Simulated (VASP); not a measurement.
# TlVBr3 (P4/mbm) in VASP: single point with PBEsol+U

Aim: the single point of TlVBr3 with PBEsol+U.

Program: VASP 6.6.1. These are calculated values, not measurements. Logs are shortened: lines on timing, memory, paths and dates and some standing lists are left out, and cuts for length are marked.

## 1. The cell of the first run

It takes space group P4/mbm (No. 127, tetragonal). Conventional cell: a = 7.367 Å, b = 7.367 Å, c = 5.216 Å, α = 90.00°, β = 90.00°, γ = 90.00°. Tl (site symmetry mmm) has 12 Br at 3.59 to 3.78 Å and 8 V at 4.51 Å within 4.7 Å. Within 3.4 Å of V (site symmetry 4/m) lie 6 Br at 2.61 Å. Br (site symmetry 4/m) has 2 V at 2.61 Å within 3.4 Å. Within 3.4 Å of Br (site symmetry m2m) lie 2 V at 2.61 Å.

## 2. Single point, PBEsol+U, collinear spin, antiferromagnetic start

INCAR reads:

```
SYSTEM = TlVBr3
ALGO = Normal
EDIFF = 1E-7
ENCUT = 520
GGA = PS
ISIF = 2
ISMEAR = -1
ISPIN = 2
KPAR = 4
LASPH = .TRUE.
LCHARG = .TRUE.
LDAU = .TRUE.
LDAUJ = 0 0 0
LDAUL = -1 2 -1
LDAUPRINT = 1
LDAUTYPE = 2
LDAUU = 0 3.04 0
LMAXMIX = 4
LORBIT = 11
LREAL = .FALSE.
LVHAR = .TRUE.
LWAVE = .FALSE.
MAGMOM = 0 0 2.81 -2.81 -0.01 0.01 0 0 0 0
NBANDS = 62
NELM = 150
PREC = Accurate
SIGMA = 0.05
```

KPOINTS reads:

```
k-points
0
G
  5 4 4
  0 0 0
```

POSCAR reads:

```
TlVBr3
1.0
    0.0000000000      0.0000000000      5.2162824090
    5.2091336752      5.2091336752      0.0000000000
   -5.2091336752      5.2091336752      0.0000000000
Tl V Br
2 2 6
Direct
    0.5000000000      0.0000000000      0.5000000000
    0.5000000000      0.5000000000      0.0000000000
    0.0000000000      0.0000000000      0.0000000000
    0.0000000000      0.5000000000      0.5000000000
    0.5000000000      0.0000000000      0.0000000000
    0.5000000000      0.5000000000      0.5000000000
    0.0000000000      0.2631019450      0.2368980550
    0.0000000000      0.7368980550      0.7631019450
    0.0000000000      0.2368980550      0.7368980550
    0.0000000000      0.7631019450      0.2631019450
```

Potentials or basis: VASP PAW PBE potentials, release 64 (Tl_d, V_sv, Br).

Run with:

```bash
cat potpaw_PBE.64/Tl_d/POTCAR potpaw_PBE.64/V_sv/POTCAR potpaw_PBE.64/Br/POTCAR > POTCAR
mpirun -np 4 vasp_std > vasp.out
```

OUTCAR:

```text
SYSTEM = TlVBr3
   EDIFF = 1E-7
   ENCUT = 520
   GGA = PS
   ISIF = 2
   ISMEAR = -1
   ISPIN = 2
   LASPH = .TRUE.
   LORBIT = 11
   LREAL = .FALSE.
   NELM = 150
   PREC = Accurate

 ion  position               nearest neighbor table
   1  0.500  0.000  0.500-
   2  0.500  0.500  0.000-
   3  0.000  0.000  0.000-   5 2.61   5 2.61   8 2.61   9 2.61  10 2.61   7 2.61
   4  0.000  0.500  0.500-   6 2.61   6 2.61   8 2.61   9 2.61  10 2.61   7 2.61
   5  0.500  0.000  0.000-   3 2.61   3 2.61
   6  0.500  0.500  0.500-   4 2.61   4 2.61
   7  0.000  0.263  0.237-   3 2.61   4 2.61
   8  0.000  0.737  0.763-   3 2.61   4 2.61
   9  0.000  0.237  0.737-   3 2.61   4 2.61
  10  0.000  0.763  0.263-   3 2.61   4 2.61

  LATTYP: Found a simple tetragonal cell.
 ALAT       =     7.3668274917
 C/A-ratio  =     0.7080771764

  Lattice vectors:

 A1 = (   5.2091336752,   5.2091336752,   0.0000000000)
 A2 = (  -5.2091336752,   5.2091336752,   0.0000000000)
 A3 = (   0.0000000000,   0.0000000000,   5.2162824090)

Analysis of symmetry for initial positions (statically):
=====================================================================
 Subroutine PRICEL returns:
 Original cell was already a primitive cell.

 Routine SETGRP: Setting up the symmetry group for a
 simple tetragonal supercell.

 Subroutine GETGRP returns: Found 16 space group operations
 (whereof  8 operations were pure point group operations)
 out of a pool of 16 trial point group operations.

The static configuration has the point symmetry C_4h.
 The point group associated with its full space group is D_4h.

Analysis of symmetry for dynamics (positions and initial velocities):
=====================================================================
 Subroutine PRICEL returns:
 Original cell was already a primitive cell.

 Routine SETGRP: Setting up the symmetry group for a
 simple tetragonal supercell.

 Subroutine GETGRP returns: Found 16 space group operations
 (whereof  8 operations were pure point group operations)
 out of a pool of 16 trial point group operations.

The dynamic configuration has the point symmetry C_4h.
 The point group associated with its full space group is D_4h.

Analysis of structural, dynamic, and magnetic symmetry:
=====================================================================
 Subroutine PRICEL returns:
 Original cell was already a primitive cell.

 Routine SETGRP: Setting up the symmetry group for a
 simple tetragonal supercell.

 Subroutine GETGRP returns: Found 16 space group operations
 (whereof  8 operations were pure point group operations)
 out of a pool of 16 trial point group operations.

The overall configuration has the point symmetry C_4h.
 The point group associated with its full space group is D_4h.

 Subroutine INISYM returns: Found 16 space group operations
 (whereof  8 operations are pure point group operations),
 and found     1 'primitive' translations

----------------------------------------------------------------------------------------

                                     Primitive cell

  volume of cell :     283.0884

  direct lattice vectors                    reciprocal lattice vectors
     0.000000000  0.000000000  5.216282409     0.000000000  0.000000000  0.191707412
     5.209133675  5.209133675  0.000000000     0.095985250  0.095985250  0.000000000
    -5.209133675  5.209133675  0.000000000    -0.095985250  0.095985250  0.000000000

  length of vectors
     5.216282409  7.366827492  7.366827492     0.191707412  0.135743643  0.135743643

  position of ions in fractional coordinates (direct lattice)
     0.500000000  0.000000000  0.500000000
     0.500000000  0.500000000  0.000000000
     0.000000000  0.000000000  0.000000000
     0.000000000  0.500000000  0.500000000
[... 157 lines left out ...]
  o =  0.8783  v =  0.0000 -1.0000  0.0000  0.0000  0.0000  0.0000  0.0000  0.0000  0.0000  0.0000      0.0000  0.0000  0.0000  0.0000  0.0000  0.0000  0.0000  0.0000  0.0000  0.0000

atom =   4  type =  2  l = 2

 onsite density matrix

spin component  1

  0.0198  0.0000  0.0000 -0.0000  0.0042
  0.0000  0.0191 -0.0000  0.0000  0.0000
  0.0000 -0.0000  0.0807 -0.0000 -0.0000
 -0.0000  0.0000 -0.0000  0.0191  0.0000
  0.0042  0.0000 -0.0000  0.0000  0.0771

spin component  2

  0.8717 -0.0000 -0.0000 -0.0000 -0.0599
 -0.0000  0.8783 -0.0000 -0.0000 -0.0000
 -0.0000 -0.0000  0.1160 -0.0000  0.0000
 -0.0000 -0.0000 -0.0000  0.8783 -0.0000
 -0.0599 -0.0000  0.0000 -0.0000  0.1261

 occupancies and eigenvectors

  o =  0.0191  v = -0.0000  0.0000  0.0000 -1.0000  0.0000  0.0000  0.0000  0.0000  0.0000  0.0000      0.0000  0.0000  0.0000  0.0000  0.0000  0.0000  0.0000  0.0000  0.0000  0.0000
  o =  0.0191  v =  0.0000 -1.0000 -0.0000 -0.0000  0.0000  0.0000  0.0000  0.0000  0.0000  0.0000      0.0000  0.0000  0.0000  0.0000  0.0000  0.0000  0.0000  0.0000  0.0000  0.0000
  o =  0.0195  v =  0.9973  0.0000 -0.0000 -0.0000 -0.0734  0.0000  0.0000  0.0000  0.0000  0.0000      0.0000  0.0000  0.0000  0.0000  0.0000  0.0000  0.0000  0.0000  0.0000  0.0000
  o =  0.0774  v =  0.0734 -0.0000  0.0000  0.0000  0.9973  0.0000  0.0000  0.0000  0.0000  0.0000      0.0000  0.0000  0.0000  0.0000  0.0000  0.0000  0.0000  0.0000  0.0000  0.0000
  o =  0.0807  v =  0.0000  0.0000 -1.0000 -0.0000  0.0000  0.0000  0.0000  0.0000  0.0000  0.0000      0.0000  0.0000  0.0000  0.0000  0.0000  0.0000  0.0000  0.0000  0.0000  0.0000
  o =  0.1160  v =  0.0000  0.0000  0.0000  0.0000  0.0000 -0.0000  0.0000  1.0000 -0.0000 -0.0000      0.0000  0.0000  0.0000  0.0000  0.0000  0.0000  0.0000  0.0000  0.0000  0.0000
  o =  0.1213  v =  0.0000  0.0000  0.0000  0.0000  0.0000  0.0796  0.0000  0.0000  0.0000  0.9968      0.0000  0.0000  0.0000  0.0000  0.0000  0.0000  0.0000  0.0000  0.0000  0.0000
  o =  0.8765  v =  0.0000  0.0000  0.0000  0.0000  0.0000 -0.9968  0.0000  0.0000 -0.0000  0.0796      0.0000  0.0000  0.0000  0.0000  0.0000  0.0000  0.0000  0.0000  0.0000  0.0000
  o =  0.8783  v =  0.0000  0.0000  0.0000  0.0000  0.0000  0.0000 -0.0011  0.0000 -1.0000  0.0000      0.0000  0.0000  0.0000  0.0000  0.0000  0.0000  0.0000  0.0000  0.0000  0.0000
  o =  0.8783  v =  0.0000  0.0000  0.0000  0.0000  0.0000  0.0000  1.0000 -0.0000 -0.0011 -0.0000      0.0000  0.0000  0.0000  0.0000  0.0000  0.0000  0.0000  0.0000  0.0000  0.0000

 number of electron      94.0000029 magnetization       0.0000000

 Free energy of the ion-electron system (eV)
  ---------------------------------------------------
  ext. energy  EPLUGINS =         0.00000000
  ---------------------------------------------------
  free energy    TOTEN  =       -40.02169405 eV

  energy without entropy =      -40.02169405  energy(sigma->0) =      -40.02169405

 E-fermi :   3.6600     XC(G=0):  -9.1612

 val. band max:        2.5836360203   @ k =   0.4000   0.5000   0.5000
 cond. band min:       4.7315076262   @ k =   0.0000   0.0000   0.0000
 fundamental gap:      2.1478716059
 Fermi energy:         3.6600203721

 spin component 1

 k-point     1 :       0.0000    0.0000    0.0000
  band No.  band energies     occupation
      1     -61.2851      1.00000
      2     -58.7012      1.00000
      3     -35.2905      1.00000
      4     -35.2904      1.00000
      5     -35.2878      1.00000
      6     -32.7306      1.00000
[... 1105 lines left out ...]
     58       7.2033      0.00000
     59       7.3411      0.00000
 Fermi energy:         3.6600203721

 spin component 2

 k-point     1 :       0.0000    0.0000    0.0000
  band No.  band energies     occupation
      1     -61.2851      1.00000
      2     -58.7012      1.00000
      3     -35.2905      1.00000
      4     -35.2904      1.00000
      5     -35.2878      1.00000
      6     -32.7306      1.00000
[... 1105 lines left out ...]
     58       7.2033      0.00000
     59       7.3411      0.00000
 [bands above 59 left out]

------------------------ aborting loop because EDIFF is reached ----------------------------------------

  FORCE on cell =-STRESS in cart. coord.  units (eV):
  Direction    XX          YY          ZZ          XY          YZ          ZX
  --------------------------------------------------------------------------------------
  -------------------------------------------------------------------------------------
  Total       -0.2079912     -0.2079912      0.3077645      0.0000000      0.0000000     -0.0000000
  in kB       -1.1771545     -1.1771545      1.7418349      0.0000000      0.0000000     -0.0000000
  external PRESSURE =      -0.2041580 kB  Pullay stress =       0.0000000 kB

 VOLUME and BASIS-vectors are now :
 -----------------------------------------------------------------------------
  energy-cutoff  :      520.00
  volume of cell :      283.09
      direct lattice vectors                 reciprocal lattice vectors
     0.000000000  0.000000000  5.216282409     0.000000000  0.000000000  0.191707412
     5.209133675  5.209133675  0.000000000     0.095985250  0.095985250  0.000000000
    -5.209133675  5.209133675  0.000000000    -0.095985250  0.095985250  0.000000000

 POSITION                                       TOTAL-FORCE (eV/Angst)
 -----------------------------------------------------------------------------------
     -2.60457      2.60457      2.60814         0.000000      0.000000      0.000000
      2.60457      2.60457      2.60814         0.000000      0.000000      0.000000
      0.00000      0.00000      0.00000        -0.000000      0.000000      0.000000
      0.00000      5.20913      0.00000        -0.000000      0.000000      0.000000
      0.00000      0.00000      2.60814        -0.000000      0.000000      0.000000
      0.00000      5.20913      2.60814        -0.000000      0.000000      0.000000
      0.13650      2.60457      0.00000         0.087359      0.000000      0.000000
     -0.13650      7.81370      0.00000        -0.087359      0.000000      0.000000
     -2.60457      5.07263      0.00000         0.000000     -0.087359      0.000000
      2.60457      5.34563      0.00000         0.000000      0.087359      0.000000
 -----------------------------------------------------------------------------------
    total drift:                                0.000000      0.000000     -0.000000

  FREE ENERGIE OF THE ION-ELECTRON SYSTEM (eV)
  ---------------------------------------------------
  free  energy   TOTEN  =       -40.0216940472 eV

  energy  without entropy=      -40.0216940468  energy(sigma->0) =      -40.02169405

 total charge

# of ion       s       p       d       tot
------------------------------------------
    1        1.302   0.089   9.667  11.058
    2        1.302   0.089   9.667  11.058
    3        2.153   6.101   3.066  11.320
    4        2.153   6.101   3.066  11.320
    5        1.596   3.272   0.014   4.881
    6        1.596   3.272   0.014   4.881
    7        1.596   3.270   0.014   4.880
    8        1.596   3.270   0.014   4.880
    9        1.596   3.270   0.014   4.880
   10        1.596   3.270   0.014   4.880
--------------------------------------------------
tot         16.486  32.002  25.548  74.036

 magnetization (x)

# of ion       s       p       d       tot
------------------------------------------
    1        0.000   0.000   0.000   0.000
    2        0.000   0.000   0.000   0.000
    3        0.021   0.018   2.643   2.681
    4       -0.021  -0.018  -2.643  -2.681
    5       -0.002  -0.011   0.005  -0.008
    6        0.002   0.011  -0.005   0.008
    7        0.000   0.000   0.000   0.000
    8        0.000   0.000   0.000   0.000
    9        0.000   0.000   0.000   0.000
   10        0.000   0.000   0.000   0.000
--------------------------------------------------
tot          0.000   0.000  -0.000  -0.000
```

It took 4.2 min on 4 MPI ranks of AMD EPYC 7R13 (Zen 3), shared host; peak memory 0.73 GiB.

Results:

```
Free energy                                           : -40.0217 eV
Pressure                                              : 0.0 GPa
Largest force                                         : 0.087 eV/Å
Band gap on the k mesh                                : 2.15 eV
Net moment                                            : 0.00 μB per cell
Site moments                                          : Tl +0.00; V +2.68, -2.68; Br -0.01, +0.01, +0.00 (each value once) μB
Valence electrons inside the program's atomic spheres : Tl 11.06; V 11.32; Br 4.88
```

Forces on the atoms (eV/Å):
```
Tl   0.000  0.000  0.000
Tl   0.000  0.000  0.000
V    0.000  0.000  0.000
V    0.000  0.000  0.000
Br   0.000  0.000  0.000
Br   0.000  0.000  0.000
Br   0.087  0.000  0.000
Br  -0.087  0.000  0.000
Br   0.000 -0.087  0.000
Br   0.000  0.087  0.000
```

Stress tensor (GPa, compression positive):
```
-0.12  0.00  0.00
 0.00 -0.12  0.00
 0.00  0.00  0.17
```

Eigenvalues of the final occupation matrices:
```
    site  spin  trace               eigenvalues
site 3 d     1   2.87  0.12 0.12 0.88 0.88 0.88
site 3 d     2   0.22  0.02 0.02 0.02 0.08 0.08
site 4 d     1   0.22  0.02 0.02 0.02 0.08 0.08
site 4 d     2   2.87  0.12 0.12 0.88 0.88 0.88
```

Caveat: the PAW data sets were made with another functional, which shifts forces and pressure a little; spin-orbit coupling is left out, which moves the levels of the heavy elements. A k mesh can miss the band edges.
